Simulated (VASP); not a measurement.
# GeSe in VASP: single point with PBE+D3(BJ)

Aim: the single point of GeSe with PBE+D3(BJ).

Everything below comes from runs of VASP 6.6.1. Logs are shortened: lines on timing, memory, paths and dates and some standing lists are left out, and cuts for length are marked.

## (1) The cell of the first run

The cell holds a slab with vacuum, 8 atoms: a = 4.236 Å, b = 3.961 Å, c = 43.010 Å, α = 90.00°, β = 90.00°, γ = 90.00°.

## (2) Single point, PBE+D3(BJ)

Contents of INCAR:

```
SYSTEM = GeSe
  ALGO = Normal
  DIPOL = 0.5 0.5 0.500
  EDIFF = 1E-6
  ENCUT = 410
  GGA = PE
  GGA_COMPAT = .False.
  IDIPOL = 3
  ISIF = 2
  ISMEAR = 0
  IVDW = 12
  LASPH = .True.
  LCHARG = .False.
  LDIPOL = .True.
  LREAL = .False.
  LWAVE = .False.
  NBANDS = 50
  NELM = 120
  NELMDL = -8
  PREC = Accurate
  SIGMA = 0.02
```

Contents of KPOINTS:

```
k-points
0
Gamma
  6 8 1
  0 0 0
```

Contents of POSCAR:

```
GeSe
1.0
    4.2358913047      0.0000000000      0.0000000000
    0.0000000000      3.9614200320      0.0000000000
    0.0000000000      0.0000000000     43.0104271059
Ge Se
4 4
Direct
    0.0706612183      0.2500000000      0.4605353297
    0.5646808208      0.7500000000      0.4017180869
    0.4293387817      0.7500000000      0.5982780866
    0.9258971901      0.2500000000      0.5394667506
    0.4819830025      0.7500000000      0.4600891510
    0.9785501564      0.2500000000      0.4018058775
    0.0160700401      0.2500000000      0.5982012884
    0.5140256499      0.7500000000      0.5399054292
```

Potentials or basis: VASP PAW PBE potentials, release 64 (Ge_d, Se).

On the command line:

```bash
cat potpaw_PBE.64/Ge_d/POTCAR potpaw_PBE.64/Se/POTCAR > POTCAR
mpirun -np 1 vasp_std > vasp.out
```

OUTCAR:

```text
SYSTEM = GeSe
   EDIFF = 1E-6
   ENCUT = 410
   GGA = PE
   ISIF = 2
   ISMEAR = 0
   IVDW = 12
   LASPH = .True.
   LREAL = .False.
   NELM = 120
   NELMDL = -8
   PREC = Accurate
 IVDW          = 12

 ion  position               nearest neighbor table
   1  0.071  0.250  0.461-   6 2.56   5 2.64   5 2.64
   2  0.565  0.750  0.402-   5 2.53   6 2.65   6 2.65
   3  0.429  0.750  0.598-   8 2.54   7 2.64   7 2.64
   4  0.926  0.250  0.539-   7 2.55   8 2.64   8 2.64
   5  0.482  0.750  0.460-   2 2.53   1 2.64   1 2.64
   6  0.979  0.250  0.402-   1 2.56   2 2.65   2 2.65
   7  0.016  0.250  0.598-   4 2.55   3 2.64   3 2.64
   8  0.514  0.750  0.540-   3 2.54   4 2.64   4 2.64

  LATTYP: Found a simple orthorhombic cell.
 ALAT       =     3.9614200320
 B/A-ratio  =     1.0692860819
 C/A-ratio  =    10.8573255950

  Lattice vectors:

 A1 = (   0.0000000000,  -3.9614200320,   0.0000000000)
 A2 = (   4.2358913047,   0.0000000000,   0.0000000000)
 A3 = (   0.0000000000,   0.0000000000,  43.0104271059)

Analysis of symmetry for initial positions (statically):
=====================================================================
 Subroutine PRICEL returns:
 Original cell was already a primitive cell.

 Routine SETGRP: Setting up the symmetry group for a
 simple orthorhombic supercell.

 Subroutine GETGRP returns: Found  2 space group operations
 (whereof  1 operations were pure point group operations)
 out of a pool of  8 trial point group operations.

The static configuration has the point symmetry C_1 .
 The point group associated with its full space group is C_1h.

Analysis of symmetry for dynamics (positions and initial velocities):
=====================================================================
 Subroutine PRICEL returns:
 Original cell was already a primitive cell.

 Routine SETGRP: Setting up the symmetry group for a
 simple orthorhombic supercell.

 Subroutine GETGRP returns: Found  2 space group operations
 (whereof  1 operations were pure point group operations)
 out of a pool of  8 trial point group operations.

The dynamic configuration has the point symmetry C_1 .
 The point group associated with its full space group is C_1h.

 Subroutine INISYM returns: Found  2 space group operations
 (whereof  1 operations are pure point group operations),
 and found     1 'primitive' translations

----------------------------------------------------------------------------------------

                                     Primitive cell

  volume of cell :     721.7212

  direct lattice vectors                    reciprocal lattice vectors
     4.235891305  0.000000000  0.000000000     0.236077824  0.000000000  0.000000000
     0.000000000  3.961420032  0.000000000     0.000000000  0.252434731  0.000000000
     0.000000000  0.000000000 43.010427106     0.000000000  0.000000000  0.023250176

  length of vectors
     4.235891305  3.961420032 43.010427106     0.236077824  0.252434731  0.023250176

  position of ions in fractional coordinates (direct lattice)
     0.070661218  0.250000000  0.460535330
     0.564680821  0.750000000  0.401718087
     0.429338782  0.750000000  0.598278087
     0.925897190  0.250000000  0.539466751
     0.481983003  0.750000000  0.460089151
     0.978550156  0.250000000  0.401805878
     0.016070040  0.250000000  0.598201288
     0.514025650  0.750000000  0.539905429

  ion indices of the primitive-cell ions
   primitive index   ion index
                 1           1
                 2           2
                 3           3
                 4           4
                 5           5
                 6           6
                 7           7
                 8           8

----------------------------------------------------------------------------------------

 KPOINTS: k-points

Automatic generation of k-mesh.
 Grid dimensions read from file:
 generate k-points for:    6    8    1

 Generating k-lattice:

  Cartesian coordinates                     Fractional coordinates (reciprocal lattice)
     0.039346304  0.000000000  0.000000000     0.166666667  0.000000000  0.000000000
     0.000000000  0.031554341  0.000000000     0.000000000  0.125000000  0.000000000
     0.000000000  0.000000000  0.023250176     0.000000000  0.000000000  1.000000000

  Length of vectors
     0.039346304  0.031554341  0.023250176

  Shift w.r.t. Gamma in fractional coordinates (k-lattice)
     0.000000000  0.000000000  0.000000000

 Subroutine IBZKPT returns following result:
 ===========================================

 Found     20 irreducible k-points:

 Following reciprocal coordinates:
            Coordinates               Weight
  0.000000  0.000000  0.000000      1.000000
  0.166667  0.000000  0.000000      2.000000
  0.333333  0.000000  0.000000      2.000000
  0.500000  0.000000  0.000000      1.000000
  0.000000  0.125000  0.000000      2.000000
  0.166667  0.125000  0.000000      4.000000
[... 12 lines left out ...]
  0.333333  0.500000  0.000000      2.000000
  0.500000  0.500000  0.000000      1.000000
   k-points           NKPTS =     20   k-points in BZ     NKDIM =     20   number of bands    NBANDS=     50
   number of dos      NEDOS =    301   number of ions     NIONS =      8
   total plane-waves  NPLWV = 225792
   dimension x,y,z NGX =    28 NGY =   28 NGZ =  288
   dimension x,y,z NGXF=    56 NGYF=   56 NGZF=  576
   ions per type =               4   4
   NGX,Y,Z   is equivalent  to a cutoff of  10.99, 11.75, 11.13 a.u.
   NGXF,Y,Z  is equivalent  to a cutoff of  21.98, 23.50, 22.26 a.u.
 SYSTEM =  GeSe
   PREC   = accura    normal or accurate (medium, high low for compatibility)
   ISTART =      0    job   : 0-new  1-cont  2-samecut
   ICHARG =      2    charge: 1-file 2-atom 10-const
   ISPIN  =      1    spin polarized calculation?
   LNONCOLLINEAR =      F non collinear calculations
   LSORBIT =      F    spin-orbit coupling
   LASPH  =      T    aspherical Exc in radial PAW
   ENCUT  =  410.0 eV  30.13 Ry    5.49 a.u.   6.99  6.54 71.01*2*pi/ulx,y,z
   NELM   =    120;   NELMIN=  2; NELMDL= -8     # of ELM steps
   EDIFF  = 0.1E-05   stopping-criterion for ELM
   LREAL  =      F    real-space projection
   EDIFFG = 0.1E-04   stopping-criterion for IOM
   NSW    =      0    number of steps for IOM
   IBRION =     -1    ionic relax: 0-MD 1-quasi-New 2-CG
   NFREE  =      0    steps in history (QN), initial steepest desc. (CG)
   ISIF   =      2    stress and relaxation
   ISYM   =      2    0-nonsym 1-usesym 2-fastsym
   POTIM  = 0.5000    time-step for ionic-motion
   TEBEG  =    0.0;   TEEND  =   0.0 temperature during run
   PSTRESS=    0.0 pullay stress
   NELECT =      80.0000    total number of electrons
   NUPDOWN=      -1.0000    fix difference up-down
   EMIN   =  10.00;   EMAX   =-10.00  energy-range for DOS
   EFERMI =   0.00;   METHOD = LEGACY
   ISMEAR =     0;   SIGMA  =   0.02  broadening in eV -4-tet -1-fermi 0-gaus
   EFERMI_NEDOS =   21; number of points for ismear=-14 and -15
   IALGO  =     38    algorithm
   IMIX   =      4    mixing-type and parameters
     AMIX     =   0.40;   BMIX     =  1.00
     AMIX_MAG =   1.60;   BMIX_MAG =  1.00
  volume/ion in A,a.u.               =      90.22       608.80
  Fermi-wavevector in a.u.,A,eV,Ry     =   0.786409  1.486097  8.414370  0.618439
  Thomas-Fermi vector in A             =   1.890941
   LORBIT       =      0    0 simple, 1 ext, 2 COOP (PROOUT), +10 PAW based schemes
   GGA     = PE    functional components
   LHFCALC =     F    Hartree Fock is set to
   AEXX    =    0.0000 exact exchange contribution
   IVDW    =    12    specifies the selected vdW correction
   LEPSILON=     F    determine dielectric tensor
   LRPA    =     F    only Hartree local field effects (RPA)
 non-spin polarized calculation
 Gauss-broadening in eV      SIGMA  =   0.02
  energy-cutoff  :      410.00
  volume of cell :      721.72
 maximum number of plane-waves:     13664
 NGX is ok and might be reduce to    28
   NGX = 13   NGY = 13   NGZ =143

 dipolmoment           0.000000      0.000000      0.000045 electrons x Angstroem

 number of electron      79.9999992 magnetization

 dipolmoment           0.000000      0.000000     -0.000166 electrons x Angstroem

 Free energy of the ion-electron system (eV)
  ---------------------------------------------------
  ext. energy  EPLUGINS =         0.00000000
  ---------------------------------------------------
  free energy    TOTEN  =       -33.67192108 eV

  energy without entropy =      -33.67192108  energy(sigma->0) =      -33.67192108

 E-fermi :  -2.2132     XC(G=0):  -2.8591

 val. band max:       -2.3622349982   @ k =   0.3333   0.0000   0.0000
 cond. band min:      -1.2831694575   @ k =   0.0000   0.0000   0.0000
 fundamental gap:      1.0790655408
 Fermi energy:        -2.2131847309

 k-point     1 :       0.0000    0.0000    0.0000
  band No.  band energies     occupation
      1     -26.8879      2.00000
      2     -26.8866      2.00000
      3     -26.8861      2.00000
      4     -26.8848      2.00000
      5     -26.8633      2.00000
      6     -26.8586      2.00000
[... 42 lines left out ...]
     49       2.0055      0.00000
     50       2.1790      0.00000

 k-point     2 :       0.1667    0.0000    0.0000
  band No.  band energies     occupation
      1     -26.8881      2.00000
      2     -26.8864      2.00000
      3     -26.8864      2.00000
      4     -26.8847      2.00000
      5     -26.8627      2.00000
      6     -26.8581      2.00000
[... 42 lines left out ...]
     49       2.1217      0.00000
     50       2.2955      0.00000

 k-point     3 :       0.3333    0.0000    0.0000
  band No.  band energies     occupation
      1     -26.8888      2.00000
      2     -26.8871      2.00000
      3     -26.8861      2.00000
      4     -26.8843      2.00000
      5     -26.8614      2.00000
      6     -26.8569      2.00000
[... 890 lines left out ...]
     49       2.9718      0.00000
     50       3.2476      0.00000

 k-point    20 :       0.5000    0.5000    0.0000
  band No.  band energies     occupation
      1     -26.8942      2.00000
      2     -26.8924      2.00000
      3     -26.8805      2.00000
      4     -26.8788      2.00000
      5     -26.8605      2.00000
      6     -26.8563      2.00000
[... 42 lines left out ...]
     49       3.1280      0.00000
     50       3.3178      0.00000

------------------------ aborting loop because EDIFF is reached ----------------------------------------

 vacuum level on the upper side and lower side of the slab       (xc-potential included)        -0.098        -0.096

 Edisp (eV)   -2.27367

 E8    (eV) :    -1.0080

  FORCE on cell =-STRESS in cart. coord.  units (eV):
  Direction    XX          YY          ZZ          XY          YZ          ZX
  --------------------------------------------------------------------------------------
  -------------------------------------------------------------------------------------
  Total       0.47604    -0.07310    -0.07510     0.00000     0.00000     0.13119
  in kB       1.05678    -0.16227    -0.16672     0.00000     0.00000     0.29124
  external pressure =        0.24 kB  Pullay stress =        0.00 kB

 VOLUME and BASIS-vectors are now :
 -----------------------------------------------------------------------------
  energy-cutoff  :      410.00
  volume of cell :      721.72
      direct lattice vectors                 reciprocal lattice vectors
     4.235891305  0.000000000  0.000000000     0.236077824  0.000000000  0.000000000
     0.000000000  3.961420032  0.000000000     0.000000000  0.252434731  0.000000000
     0.000000000  0.000000000 43.010427106     0.000000000  0.000000000  0.023250176

 POSITION                                       TOTAL-FORCE (eV/Angst)
 -----------------------------------------------------------------------------------
      0.29931      0.99036     19.80782        -0.022551      0.000000      0.017112
      2.39193      2.97107     17.27807        -0.008312      0.000000     -0.017467
      1.81863      2.97107     25.73220         0.024554      0.000000      0.018084
      3.92200      0.99036     23.20270         0.009340      0.000000     -0.016632
      2.04163      2.97107     19.78863         0.004535      0.000000      0.016945
      4.14503      0.99036     17.28184         0.005476      0.000000     -0.020833
      0.06807      0.99036     25.72889        -0.007084      0.000000      0.020510
      2.17736      2.97107     23.22156        -0.005958      0.000000     -0.017720
 -----------------------------------------------------------------------------------
    total drift:                                0.003166      0.000000      0.000472

  FREE ENERGIE OF THE ION-ELECTRON SYSTEM (eV)
  ---------------------------------------------------
  free  energy   TOTEN  =       -35.9455903316 eV

  energy  without entropy=      -35.9455903316  energy(sigma->0) =      -35.94559033

 vacuum level on the upper side and lower side of the slab         2.200         2.202
```

Run time: 42 min. Hardware: 1 thread of Intel Xeon 8259CL, shared host; peak memory 0.73 GiB.

What came out:

```yaml
Free_energy: -35.9456 eV
Largest_force: 0.030 eV/Å
Band_gap_on_the_k_mesh: 1.08 eV (least direct gap 1.12 eV)
Dispersion_energy_per_atom: -0.284 eV
```

Forces in eV/Å, atoms in the order of the input:
```
Ge  -0.023  0.000  0.017
Ge  -0.008  0.000 -0.017
Ge   0.025  0.000  0.018
Ge   0.009  0.000 -0.017
Se   0.005  0.000  0.017
Se   0.005  0.000 -0.021
Se  -0.007  0.000  0.021
Se  -0.006  0.000 -0.018
```
